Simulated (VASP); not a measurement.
CsPbBr3 (cubic perovskite): the PBEsol highest Γ mode (no LO-TO splitting) against the volume, with the cell scaled uniformly; PBEsol's own equilibrium is at 40.517 Å³/atom. VASP (PAW), 400 eV cut-off, 5×5×5 Γ-centred mesh, Gaussian smearing of 0.010 eV, potentials Cs_sv Pb_d Br.  Unless said otherwise, spin-orbit coupling is left out, though it shifts the bands of the heavy elements here. The mesh is 6×6×6 at 38.086 Å³/atom and below. Fit ln ω as a straight line in ln V.

```json
[
 {"V (Å³/atom)": "36.87", "ln(ω/cm⁻¹)": "4.9661"},
 {"V (Å³/atom)": "38.086", "ln(ω/cm⁻¹)": "4.8586"},
 {"V (Å³/atom)": "39.301", "ln(ω/cm⁻¹)": "4.7556"},
 {"V (Å³/atom)": "40.517", "ln(ω/cm⁻¹)": "4.6261"},
 {"V (Å³/atom)": "41.732", "ln(ω/cm⁻¹)": "4.4634"},
 {"V (Å³/atom)": "42.948", "ln(ω/cm⁻¹)": "4.2489"}
]
```

Question: Fit the rows as the text says and predict the value at 35.655.

Answer: The slope is -4.57, a mode Grüneisen parameter of 4.57. The line misses the rows by up to 0.0624 and gives 5.1624 at 35.655. The run gave 5.0665, -0.0959 from the line.

Left out are failed runs and those whose mesh is unfit for this quantity.

The compound is CsPbBr3 in the cubic perovskite structure, the ideal cubic form; the compound distorts at low or room temperature.
